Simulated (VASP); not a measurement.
Crystal: AlIn3N2.

```
Al In N
1.0
     4.01694    0.00000    0.00000
    -2.00847    3.47877    0.00000
     0.00000    0.00000    9.73579
Al In N
1 3 2
Direct
  0.33333 0.66667 0.66284
  0.00000 0.00000 0.25061
  0.66667 0.33333 0.59399
  0.33333 0.66667 0.90753
  0.00000 0.00000 0.99672
  0.66667 0.33333 0.33830
```

The cell was built by a generator and needn't be a form met in nature.

| Property | Result |
| --- | --- |
| Program | VASP 6.6.1 |
| Task | relaxation of cell and atoms |
| Functional | PBE |
| Potentials or basis | VASP PAW PBE potentials, release 64 (Al, In_d, N) |
| Cutoff | 520 eV |
| k mesh | 4 × 4 × 2 |
| Occupations | gaussian, width 0.15 eV |
| Spin | no spin polarisation |

At the start: pressure -2.5 GPa; volume 22.67 Å³/atom.

Problem. How do energy, volume and symmetry change on relaxing?

Solution. Over 23 steps the energy falls by 669.1 meV/atom and the volume is 19.28 Å³/atom (-15.0 %); space group P3m1 (No. 156, to 0.05 Å).

Step by step:
| step | energy change (eV) | largest force (eV/Å) | pressure (GPa) | volume (Å³) |
| --- | --- | --- | --- | --- |
| 1 | 0.0000 | 4.2676 | -2.48 | 136.05 |
| 2 | -1.3089 | 3.4212 | -1.54 | 129.24 |
| 3 | -1.8823 | 2.9664 | 4.37 | 119.39 |
| 4 | -1.9207 | 2.7692 | 2.48 | 121.58 |
| 5 | -2.8076 | 1.8097 | -1.53 | 124.46 |
| 6 | -3.0709 | 1.9810 | -3.04 | 126.84 |
| 7 | -3.6400 | 0.9641 | -2.74 | 123.29 |
| 8 | -3.6769 | 0.9044 | -2.52 | 122.32 |
| 9 | -3.6785 | 0.8788 | -2.35 | 122.10 |
| 10 | -3.8251 | 0.7717 | 2.46 | 118.35 |
| 11 | -3.8333 | 0.7674 | 0.14 | 117.98 |
| 12 | -3.8500 | 0.8026 | 0.80 | 117.24 |
| 13 | -3.8717 | 0.8520 | 2.87 | 115.76 |
| 14 | -3.9554 | 0.5970 | -0.13 | 117.07 |
| 15 | -3.9772 | 0.5185 | -1.42 | 118.25 |
| 16 | -3.9773 | 0.4411 | -1.00 | 118.06 |
| 17 | -4.0060 | 0.1951 | -0.74 | 117.01 |
| 18 | -4.0115 | 0.1758 | -0.56 | 116.28 |
| 19 | -4.0133 | 0.0963 | 0.66 | 115.24 |
| 20 | -4.0134 | 0.1171 | 0.09 | 115.61 |
| 21 | -4.0135 | 0.0931 | 0.30 | 115.51 |
| 22 | -4.0135 | 0.0986 | 0.26 | 115.55 |
| 23 | -4.0146 | 0.0567 | 0.06 | 115.66 |

Final structure:
```
Al In N
1.0
     3.56677    0.00000    0.00000
    -1.78338    3.08891    0.00000
     0.00000    0.00000   10.49821
Al In N
1 3 2
Direct
  0.33333 0.66667 0.69486
  0.00000 0.00000 0.23911
  0.66667 0.33333 0.51582
  0.33333 0.66667 0.95688
  0.00000 0.00000 0.03267
  0.66667 0.33333 0.31065
```

Caveat: the k mesh is coarse (spacing up to 0.45 Å⁻¹), so the values aren't converged; the relaxation stopped at a loose force limit of 0.08 eV/Å, so its end isn't a converged minimum.

Timing: the PBE cell relaxation behind this (6 atoms in its input) took 2.5 min of wall time on one MPI rank of Intel Xeon 6975P-C (Granite Rapids). Launch command: `mpirun -np 1 vasp_std > vasp.out`. The host was shared with other jobs, which can slow a run.
